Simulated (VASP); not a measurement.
# Br (P6_3/mmc) in VASP: further runs, part 2 of 2

VASP 6.6.1.

**3. Single point, PBE**

File INCAR:

```
SYSTEM = Br
PREC = Accurate
ENCUT = 520
EDIFF = 1E-6
ISMEAR = -1
SIGMA = 0.05
LREAL = .False.
LASPH = .True.
NELM = 60
ALGO = Normal
ISIF = 2
LWAVE = .False.
LCHARG = .False.
GGA = PE
NBANDS = 14
```

File KPOINTS:

```
Automatic mesh
0
Gamma
  14 14 8
  0 0 0
```

File POSCAR:

```
Br
1.0
    3.0214271867      0.0000000000      0.0000000000
   -1.5107135934      2.6166326994      0.0000000000
    0.0000000000      0.0000000000      9.1416088118
Br
2
Direct
    0.3333333333      0.6666666667      0.2500000000
    0.6666666667      0.3333333333      0.7500000000
```

Potentials or basis: VASP PAW PBE potentials, release 64 (Br).

Launch:

```bash
$ cat potpaw_PBE.64/Br/POTCAR > POTCAR
$ mpirun -np 1 vasp_std > vasp.out
```

OUTCAR:

```text
SYSTEM = Br
   PREC = Accurate
   ENCUT = 520
   EDIFF = 1E-6
   ISMEAR = -1
   LREAL = .False.
   LASPH = .True.
   NELM = 60
   ISIF = 2
   GGA = PE

 ion  position               nearest neighbor table
   1  0.333  0.667  0.250-
   2  0.667  0.333  0.750-

  LATTYP: Found a hexagonal cell.
 ALAT       =     3.0214271867
 C/A-ratio  =     3.0255929556

  Lattice vectors:

 A1 = (   3.0214271867,   0.0000000000,   0.0000000000)
 A2 = (  -1.5107135934,   2.6166326994,   0.0000000000)
 A3 = (   0.0000000000,   0.0000000000,   9.1416088118)

Analysis of symmetry for initial positions (statically):
=====================================================================
 Subroutine PRICEL returns:
 Original cell was already a primitive cell.

 Routine SETGRP: Setting up the symmetry group for a
 hexagonal supercell.

 Subroutine GETGRP returns: Found 24 space group operations
 (whereof 12 operations were pure point group operations)
 out of a pool of 24 trial point group operations.

The static configuration has the point symmetry D_3d.
 The point group associated with its full space group is D_6h.

Analysis of symmetry for dynamics (positions and initial velocities):
=====================================================================
 Subroutine PRICEL returns:
 Original cell was already a primitive cell.

 Routine SETGRP: Setting up the symmetry group for a
 hexagonal supercell.

 Subroutine GETGRP returns: Found 24 space group operations
 (whereof 12 operations were pure point group operations)
 out of a pool of 24 trial point group operations.

The dynamic configuration has the point symmetry D_3d.
 The point group associated with its full space group is D_6h.

 Subroutine INISYM returns: Found 24 space group operations
 (whereof 12 operations are pure point group operations),
 and found     1 'primitive' translations

----------------------------------------------------------------------------------------

                                     Primitive cell

  volume of cell :      72.2732

  direct lattice vectors                    reciprocal lattice vectors
     3.021427187  0.000000000  0.000000000     0.330969419  0.191085283  0.000000000
    -1.510713593  2.616632699  0.000000000     0.000000000  0.382170566  0.000000000
     0.000000000  0.000000000  9.141608812     0.000000000  0.000000000  0.109389936

  length of vectors
     3.021427187  3.021427187  9.141608812     0.382170566  0.382170566  0.109389936

  position of ions in fractional coordinates (direct lattice)
     0.333333333  0.666666667  0.250000000
     0.666666667  0.333333333  0.750000000

  ion indices of the primitive-cell ions
   primitive index   ion index
                 1           1
                 2           2

----------------------------------------------------------------------------------------

 KPOINTS: Automatic mesh

Automatic generation of k-mesh.
 Grid dimensions read from file:
 generate k-points for:   14   14    8

 Generating k-lattice:

  Cartesian coordinates                     Fractional coordinates (reciprocal lattice)
[... 40 lines left out ...]
  0.357143  0.285714  0.000000      6.000000
 [... further k-points ...]
   k-points           NKPTS =    120   k-points in BZ     NKDIM =    120   number of bands    NBANDS=     14
   number of dos      NEDOS =    301   number of ions     NIONS =      2
   total plane-waves  NPLWV =  40320
   dimension x,y,z NGX =    24 NGY =   24 NGZ =   70
   dimension x,y,z NGXF=    48 NGYF=   48 NGZF=  140
   ions per type =               2
   NGX,Y,Z   is equivalent  to a cutoff of  13.21, 13.21, 12.73 a.u.
   NGXF,Y,Z  is equivalent  to a cutoff of  26.41, 26.41, 25.46 a.u.
 SYSTEM =  Br
   PREC   = accura    normal or accurate (medium, high low for compatibility)
   ISTART =      0    job   : 0-new  1-cont  2-samecut
   ICHARG =      2    charge: 1-file 2-atom 10-const
   ISPIN  =      1    spin polarized calculation?
   LNONCOLLINEAR =      F non collinear calculations
   LSORBIT =      F    spin-orbit coupling
   LASPH  =      T    aspherical Exc in radial PAW
   ENCUT  =  520.0 eV  38.22 Ry    6.18 a.u.   5.62  5.62 17.00*2*pi/ulx,y,z
   NELM   =     60;   NELMIN=  2; NELMDL= -5     # of ELM steps
   EDIFF  = 0.1E-05   stopping-criterion for ELM
   LREAL  =      F    real-space projection
   EDIFFG = 0.1E-04   stopping-criterion for IOM
   NSW    =      0    number of steps for IOM
   IBRION =     -1    ionic relax: 0-MD 1-quasi-New 2-CG
   NFREE  =      0    steps in history (QN), initial steepest desc. (CG)
   ISIF   =      2    stress and relaxation
   ISYM   =      2    0-nonsym 1-usesym 2-fastsym
   POTIM  = 0.5000    time-step for ionic-motion
   TEBEG  =    0.0;   TEEND  =   0.0 temperature during run
   PSTRESS=    0.0 pullay stress
   NELECT =      14.0000    total number of electrons
   NUPDOWN=      -1.0000    fix difference up-down
   EMIN   =  10.00;   EMAX   =-10.00  energy-range for DOS
   EFERMI =   0.00;   METHOD = LEGACY
   ISMEAR =    -1;   SIGMA  =   0.05  broadening in eV -4-tet -1-fermi 0-gaus
   EFERMI_NEDOS =   21; number of points for ismear=-14 and -15
   IALGO  =     38    algorithm
   IMIX   =      4    mixing-type and parameters
     AMIX     =   0.40;   BMIX     =  1.00
     AMIX_MAG =   1.60;   BMIX_MAG =  1.00
  volume/ion in A,a.u.               =      36.14       243.86
  Fermi-wavevector in a.u.,A,eV,Ry     =   0.947236  1.790017 12.207917  0.897257
  Thomas-Fermi vector in A             =   2.075310
   LORBIT       =      0    0 simple, 1 ext, 2 COOP (PROOUT), +10 PAW based schemes
   GGA     = PE    functional components
   LHFCALC =     F    Hartree Fock is set to
   AEXX    =    0.0000 exact exchange contribution
   IVDW    =     0    specifies the selected vdW correction
   LEPSILON=     F    determine dielectric tensor
   LRPA    =     F    only Hartree local field effects (RPA)
 non-spin polarized calculation
  energy-cutoff  :      520.00
  volume of cell :       72.27
 maximum number of plane-waves:      1978
 NGX is ok and might be reduce to    24
   NGX = 11   NGY = 11   NGZ = 33

 number of electron      14.0000002 magnetization

 Free energy of the ion-electron system (eV)
  ---------------------------------------------------
  ext. energy  EPLUGINS =         0.00000000
  ---------------------------------------------------
  free energy    TOTEN  =        -2.47103921 eV

  energy without entropy =       -2.45345215  energy(sigma->0) =       -2.46224568

 E-fermi :  -0.5025     XC(G=0):  -7.4696

 val. band max:       -0.5027316047   @ k =   0.1429  -0.0000   0.5000
 cond. band min:      -0.5006238646   @ k =   0.1429  -0.0000   0.3750
 fundamental gap:      0.0021077401
 Fermi energy:        -0.5024623962

 k-point     1 :       0.0000    0.0000    0.0000
  band No.  band energies     occupation
      1     -16.1579      2.00000
      2     -16.1291      2.00000
      3      -3.8351      2.00000
      4      -3.2241      2.00000
      5       1.1508      0.00000
      6       1.1508      0.00000
      7       1.1573      0.00000
      8       1.1573      0.00000
      9       4.5696      0.00000
     10       8.2134      0.00000
     11      10.1050      0.00000
     12      10.3791      0.00000
     13      11.0582      0.00000
     14      13.2203      0.00000
[... 377 lines left out ...]
      1     -13.9229      2.00000
      2     -13.9202      2.00000
      3      -4.5648      2.00000
      4      -4.5402      2.00000
      5      -3.7189      2.00000
      6      -3.6940      2.00000
      7      -1.3092      2.00000
      8      -1.2604      2.00000
      9       7.9107      0.00000
     10       8.7206      0.00000
     11       9.2359      0.00000
     12      10.2254      0.00000
     13      10.7821      0.00000
     14      11.2664      0.00000

 [... further k-points ...]

------------------------ aborting loop because EDIFF is reached ----------------------------------------

  FORCE on cell =-STRESS in cart. coord.  units (eV):
  Direction    XX          YY          ZZ          XY          YZ          ZX
  --------------------------------------------------------------------------------------
  -------------------------------------------------------------------------------------
  Total        0.0007695      0.0007695      0.0022788     -0.0000000     -0.0000000      0.0000000
  in kB        0.0170575      0.0170575      0.0505173     -0.0000000     -0.0000000      0.0000000
  external PRESSURE =       0.0282107 kB  Pullay stress =       0.0000000 kB

 VOLUME and BASIS-vectors are now :
 -----------------------------------------------------------------------------
  energy-cutoff  :      520.00
  volume of cell :       72.27
      direct lattice vectors                 reciprocal lattice vectors
     3.021427187  0.000000000  0.000000000     0.330969419  0.191085283  0.000000000
    -1.510713593  2.616632699  0.000000000     0.000000000  0.382170566  0.000000000
     0.000000000  0.000000000  9.141608812     0.000000000  0.000000000  0.109389936

 POSITION                                       TOTAL-FORCE (eV/Angst)
 -----------------------------------------------------------------------------------
     -0.00000      1.74442      2.28540         0.000000     -0.000000      0.000000
      1.51071      0.87221      6.85621        -0.000000      0.000000      0.000000
 -----------------------------------------------------------------------------------
    total drift:                                0.000000     -0.000000      0.000000

  FREE ENERGIE OF THE ION-ELECTRON SYSTEM (eV)
  ---------------------------------------------------
  free  energy   TOTEN  =        -2.4710392119 eV

  energy  without entropy=       -2.4534521523  energy(sigma->0) =       -2.46224568
```

stdout:

```text
POSCAR found type information on POSCAR Br
 POSCAR found :  1 types and       2 ions
 scaLAPACK will be used
 LDA part: xc-table for (Slater+PW92), standard interpolation
 POSCAR, INCAR and KPOINTS ok, starting setup
 FFT: planning ... GRIDC
 FFT: planning ... GRID_SOFT
 FFT: planning ... GRID
 WAVECAR not read
 entering main loop
```

Run time: 1.8 min. Hardware: 1 thread of Intel Xeon 8259CL, shared host; peak memory 0.24 GiB.

What came out:

| Item | Value |
| --- | --- |
| Free energy | -2.4710 eV |
| Pressure | 0.0 GPa |
| Band gap on the k mesh | zero (bands 7 and 8 overlap by 2.89 eV) |

Levels at points of the mesh, in eV from the Fermi level:
```
           k point  band 5  band 6  band 7  band 8  band 9  band 10
(0.00, 0.00, 0.00)    1.65    1.65    1.66    1.66    5.07     8.72
(0.50, 0.00, 0.00)   -1.14   -0.98   -0.03   -0.01    7.23     8.14
(0.00, 0.00, 0.50)    1.66    1.66    1.66    1.66    6.40     6.40
(0.50, 0.00, 0.50)   -1.06   -1.06   -0.02   -0.02    7.43     7.43
```

Caveat: this functional lacks dispersion, which binds the layers, so the pressure and a relaxed spacing across them are unreliable.
